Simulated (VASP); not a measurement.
# HCl in VASP: further runs

HCl is run at these levels: PBE+D3(BJ); tasks: single point, relaxation of the atoms, molecular dynamics.

Everything below comes from runs of VASP 6.6.1. Logs are shortened: lines on timing, memory, paths and dates and some standing lists are left out, and cuts for length are marked.

### Step 1. The cell of the first run

The cell holds a disordered packing, 20 atoms: a = 7.417 Å, b = 7.417 Å, c = 7.417 Å, α = 90.00°, β = 90.00°, γ = 90.00°.

### Step 2. Single point, PBE+D3(BJ)

Input file INCAR:

```
  ALGO = Normal
  EDIFF = 1E-7
  ENCUT = 520
  GGA = PE
  ISIF = 2
  ISMEAR = -1
  IVDW = 12
  LASPH = True
  LCHARG = False
  LREAL = Auto
  LWAVE = False
  NBANDS = 56
  NELM = 100
  PREC = Accurate
  SIGMA = 0.05
```

Input file KPOINTS:

```
k-points
0
Gamma
  1 1 1
```

Input file POSCAR:

```
HCl
1.0
    7.4168600000      0.0000000000      0.0000000000
    0.0000000000      7.4168600000      0.0000000000
    0.0000000000      0.0000000000      7.4168600000
Cl H
10 10
Direct
    0.5669110648      0.3649522844      0.5941058615
    0.4550173524      0.1141588219     -0.0251049636
    0.5930811691      0.5585517321      0.1573846614
   -0.0450460168      0.6295521285      0.5616123265
    1.0809560919      0.4038905952      1.0106837664
    0.4568375296      0.8655145169      0.6117548396
    0.7314820557      1.0305034745      0.3079470288
    0.1119476436      0.2118551516      0.4687832856
   -0.0929638688      0.0067548801      0.8985069153
    0.1857794269      0.8143203458      0.1571554539
    0.5012768206      0.5196538697      0.5673559970
    0.3293711894      0.2356388013     -0.0071593639
    0.4274854858      0.6168783016      0.1570475916
   -0.0805866634      0.7761101059      0.6358351108
    1.1354805133      0.5630954339      0.9420698247
    0.3140412520      0.9114908465      0.5126158509
    0.6176468209      1.1187618480      0.1990734624
    0.0879617520      0.3524132854      0.3640219716
   -0.1991678419     -0.1134307510      0.9489325672
    0.0788878312      0.7192666438      0.2821544427
```

Potentials or basis: VASP PAW PBE potentials, release 64 (Cl, H).

Started as:

```bash
cat potpaw_PBE.64/Cl/POTCAR potpaw_PBE.64/H/POTCAR > POTCAR
mpirun -np 1 vasp_gam > vasp.out
```

OUTCAR:

```text
EDIFF = 1E-7
   ENCUT = 520
   GGA = PE
   ISIF = 2
   ISMEAR = -1
   IVDW = 12
   LASPH = True
   LREAL = Auto
   NELM = 100
   PREC = Accurate
 IVDW          = 12

 ion  position               nearest neighbor table
   1  0.567  0.365  0.594-  11 1.26
   2  0.455  0.114  0.975-  12 1.30
   3  0.593  0.559  0.157-  13 1.30
   4  0.955  0.630  0.562-  14 1.25
   5  0.081  0.404  0.011-  15 1.35
   6  0.457  0.866  0.612-  16 1.33
[... 12 lines left out ...]
  19  0.801  0.887  0.949-   9 1.25
  20  0.079  0.719  0.282-  10 1.41

  LATTYP: Found a simple cubic cell.
 ALAT       =     7.4168600000

  Lattice vectors:

 A1 = (   7.4168600000,   0.0000000000,   0.0000000000)
 A2 = (   0.0000000000,   7.4168600000,   0.0000000000)
 A3 = (   0.0000000000,   0.0000000000,   7.4168600000)

Analysis of symmetry for initial positions (statically):
=====================================================================
 Subroutine PRICEL returns:
 Original cell was already a primitive cell.

 Routine SETGRP: Setting up the symmetry group for a
 simple cubic supercell.

 Subroutine GETGRP returns: Found  1 space group operations
 (whereof  1 operations were pure point group operations)
 out of a pool of 48 trial point group operations.

The static configuration has the point symmetry C_1 .

Analysis of symmetry for dynamics (positions and initial velocities):
=====================================================================
 Subroutine PRICEL returns:
 Original cell was already a primitive cell.

 Routine SETGRP: Setting up the symmetry group for a
 simple cubic supercell.

 Subroutine GETGRP returns: Found  1 space group operations
 (whereof  1 operations were pure point group operations)
 out of a pool of 48 trial point group operations.

The dynamic configuration has the point symmetry C_1 .

 Subroutine INISYM returns: Found  1 space group operations
 (whereof  1 operations are pure point group operations),
 and found     1 'primitive' translations

----------------------------------------------------------------------------------------

                                     Primitive cell

  volume of cell :     408.0001

  direct lattice vectors                    reciprocal lattice vectors
     7.416860000  0.000000000  0.000000000     0.134827946  0.000000000  0.000000000
     0.000000000  7.416860000  0.000000000     0.000000000  0.134827946  0.000000000
     0.000000000  0.000000000  7.416860000     0.000000000  0.000000000  0.134827946

  length of vectors
     7.416860000  7.416860000  7.416860000     0.134827946  0.134827946  0.134827946

  position of ions in fractional coordinates (direct lattice)
     0.566911065  0.364952284  0.594105861
     0.455017352  0.114158822  0.974895036
     0.593081169  0.558551732  0.157384661
     0.954953983  0.629552129  0.561612326
     0.080956092  0.403890595  0.010683766
     0.456837530  0.865514517  0.611754840
[... 12 lines left out ...]
     0.800832158  0.886569249  0.948932567
     0.078887831  0.719266644  0.282154443

  ion indices of the primitive-cell ions
   primitive index   ion index
                 1           1
                 2           2
                 3           3
                 4           4
                 5           5
                 6           6
[... 12 lines left out ...]
                19          19
                20          20

----------------------------------------------------------------------------------------

 KPOINTS: k-points

Automatic generation of k-mesh.
 Grid dimensions read from file:
 generate k-points for:    1    1    1

 Generating k-lattice:

  Cartesian coordinates                     Fractional coordinates (reciprocal lattice)
     0.134827946  0.000000000  0.000000000     1.000000000  0.000000000  0.000000000
     0.000000000  0.134827946  0.000000000     0.000000000  1.000000000  0.000000000
     0.000000000  0.000000000  0.134827946     0.000000000  0.000000000  1.000000000

  Length of vectors
     0.134827946  0.134827946  0.134827946

  Shift w.r.t. Gamma in fractional coordinates (k-lattice)
     0.000000000  0.000000000  0.000000000

 Subroutine IBZKPT returns following result:
 ===========================================

 Found      1 irreducible k-points:

 Following reciprocal coordinates:
            Coordinates               Weight
  0.000000  0.000000  0.000000      1.000000
   k-points           NKPTS =      1   k-points in BZ     NKDIM =      1   number of bands    NBANDS=     56
   number of dos      NEDOS =    301   number of ions     NIONS =     20
   total plane-waves  NPLWV = 175616
   dimension x,y,z NGX =    56 NGY =   56 NGZ =   56
   dimension x,y,z NGXF=   112 NGYF=  112 NGZF=  112
   ions per type =              10  10
   NGX,Y,Z   is equivalent  to a cutoff of  12.55, 12.55, 12.55 a.u.
   NGXF,Y,Z  is equivalent  to a cutoff of  25.10, 25.10, 25.10 a.u.
 SYSTEM =  unknown system
   PREC   = accura    normal or accurate (medium, high low for compatibility)
   ISTART =      0    job   : 0-new  1-cont  2-samecut
   ICHARG =      2    charge: 1-file 2-atom 10-const
   ISPIN  =      1    spin polarized calculation?
   LNONCOLLINEAR =      F non collinear calculations
   LSORBIT =      F    spin-orbit coupling
   LASPH  =      T    aspherical Exc in radial PAW
   ENCUT  =  520.0 eV  38.22 Ry    6.18 a.u.  13.79 13.79 13.79*2*pi/ulx,y,z
   NELM   =    100;   NELMIN=  2; NELMDL= -5     # of ELM steps
   EDIFF  = 0.1E-06   stopping-criterion for ELM
   LREAL  =      T    real-space projection
   EDIFFG = 0.1E-05   stopping-criterion for IOM
   NSW    =      0    number of steps for IOM
   IBRION =     -1    ionic relax: 0-MD 1-quasi-New 2-CG
   NFREE  =      0    steps in history (QN), initial steepest desc. (CG)
   ISIF   =      2    stress and relaxation
   ISYM   =      2    0-nonsym 1-usesym 2-fastsym
   POTIM  = 0.5000    time-step for ionic-motion
   TEBEG  =    0.0;   TEEND  =   0.0 temperature during run
   PSTRESS=    0.0 pullay stress
   NELECT =      80.0000    total number of electrons
   NUPDOWN=      -1.0000    fix difference up-down
   EMIN   =  10.00;   EMAX   =-10.00  energy-range for DOS
   EFERMI =   0.00;   METHOD = LEGACY
   ISMEAR =    -1;   SIGMA  =   0.05  broadening in eV -4-tet -1-fermi 0-gaus
   EFERMI_NEDOS =   21; number of points for ismear=-14 and -15
   IALGO  =     38    algorithm
   IMIX   =      4    mixing-type and parameters
     AMIX     =   0.40;   BMIX     =  1.00
     AMIX_MAG =   1.60;   BMIX_MAG =  1.00
  volume/ion in A,a.u.               =      20.40       137.67
  Fermi-wavevector in a.u.,A,eV,Ry     =   0.951082  1.797285 12.307251  0.904557
  Thomas-Fermi vector in A             =   2.079519
   LORBIT       =      0    0 simple, 1 ext, 2 COOP (PROOUT), +10 PAW based schemes
   GGA     = PE    functional components
   LHFCALC =     F    Hartree Fock is set to
   AEXX    =    0.0000 exact exchange contribution
   IVDW    =    12    specifies the selected vdW correction
   LEPSILON=     F    determine dielectric tensor
   LRPA    =     F    only Hartree local field effects (RPA)
 non-spin polarized calculation
  energy-cutoff  :      520.00
  volume of cell :      408.00
 maximum number of plane-waves:      5534
 NGX is ok and might be reduce to    54
   NGX = 27   NGY = 27   NGZ = 27

 number of electron      80.0000003 magnetization

 Free energy of the ion-electron system (eV)
  ---------------------------------------------------
  ext. energy  EPLUGINS =         0.00000000
  ---------------------------------------------------
  free energy    TOTEN  =       -60.19586932 eV

  energy without entropy =      -60.19586932  energy(sigma->0) =      -60.19586932

 E-fermi :  -0.6372     XC(G=0):  -6.9649

 val. band max:       -1.8591635479   @ k =   0.0000   0.0000   0.0000
 cond. band min:       2.4445270021   @ k =   0.0000   0.0000   0.0000
 fundamental gap:      4.3036905500
 Fermi energy:        -0.6371849569

 k-point     1 :       0.0000    0.0000    0.0000
  band No.  band energies     occupation
      1     -17.1019      2.00000
      2     -16.8851      2.00000
      3     -16.6219      2.00000
      4     -16.3802      2.00000
      5     -16.3298      2.00000
      6     -16.1799      2.00000
[... 44 lines left out ...]
     51       6.0770      0.00000
     52       6.3712      0.00000
 [bands above 52 left out]

------------------------ aborting loop because EDIFF is reached ----------------------------------------

 Edisp (eV)   -1.60284

 E8    (eV) :    -0.4850

  FORCE on cell =-STRESS in cart. coord.  units (eV):
  Direction    XX          YY          ZZ          XY          YZ          ZX
  --------------------------------------------------------------------------------------
  -------------------------------------------------------------------------------------
  Total       1.45553     3.96553     1.44733    -0.45306     2.96563     0.34855
  in kB       5.71572    15.57225     5.68352    -1.77913    11.64575     1.36872
  external pressure =        8.99 kB  Pullay stress =        0.00 kB

 VOLUME and BASIS-vectors are now :
 -----------------------------------------------------------------------------
  energy-cutoff  :      520.00
  volume of cell :      408.00
      direct lattice vectors                 reciprocal lattice vectors
     7.416860000  0.000000000  0.000000000     0.134827946  0.000000000  0.000000000
     0.000000000  7.416860000  0.000000000     0.000000000  0.134827946  0.000000000
     0.000000000  0.000000000  7.416860000     0.000000000  0.000000000  0.134827946

 POSITION                                       TOTAL-FORCE (eV/Angst)
 -----------------------------------------------------------------------------------
      4.20470      2.70680      4.40640         0.264671     -0.659360      0.230057
      3.37480      0.84670      7.23066        -0.276264      0.230721     -0.046544
      4.39880      4.14270      1.16730        -0.107169      0.060503     -0.169093
      7.08276      4.66930      4.16540         0.364303     -1.237508     -0.662271
      0.60044      2.99560      0.07924         0.258643      1.033733     -0.635536
      3.38830      6.41940      4.53730        -1.271792     -0.118486     -0.559812
[... 12 lines left out ...]
      5.93966      6.57556      7.03810        -0.820404     -0.947679      0.581033
      0.58510      5.33470      2.09270         1.120373      1.128648     -1.272997
 -----------------------------------------------------------------------------------
    total drift:                               -0.002151     -0.000552     -0.000974

  FREE ENERGIE OF THE ION-ELECTRON SYSTEM (eV)
  ---------------------------------------------------
  free  energy   TOTEN  =       -61.7987093037 eV

  energy  without entropy=      -61.7987093036  energy(sigma->0) =      -61.79870930
```

Run time: 67 s. Hardware: 1 thread of Intel Xeon Platinum 8259CL at 2.50GHz (Skylake/Cascade Lake), shared host; peak memory 0.39 GiB.

Results:

```
Free energy                : -61.7987 eV
Pressure                   : 0.9 GPa
Largest force              : 2.291 eV/Å
Dispersion energy per atom : -0.080 eV
```

Forces in eV/Å, atoms in the order of the input:
```
Cl   0.265 -0.659  0.230
Cl  -0.276  0.231 -0.047
Cl  -0.107  0.061 -0.169
Cl   0.364 -1.238 -0.662
Cl   0.259  1.034 -0.636
Cl  -1.272 -0.118 -0.560
Cl  -0.322  0.427 -0.323
Cl   0.075  0.572 -0.272
Cl   0.645  0.879 -1.170
Cl  -0.923 -1.129  1.767
H   -0.246  0.747 -0.123
H    0.040  0.005  0.003
H    0.216  0.117  0.049
H   -0.290  1.517  0.638
H   -0.371 -1.177  0.577
H    1.043 -0.249  0.570
H    0.478 -0.473  0.519
H    0.124 -0.726  0.300
H   -0.820 -0.948  0.581
H    1.120  1.129 -1.273
```

Stress tensor (GPa, compression positive):
```
 0.57 -0.18  0.14
-0.18  1.56  1.16
 0.14  1.16  0.57
```

Levels at points of the mesh, in eV from the Fermi level:
```
           k point  band 38  band 39  band 40  band 41  band 42  band 43
(0.00, 0.00, 0.00)    -1.54    -1.26    -1.22     3.08     4.12     4.40
```

Caveat: the k points lie up to 0.85 Å⁻¹ apart; the atoms stand as in a frame of molecular dynamics.

[end of part 1 of 4]
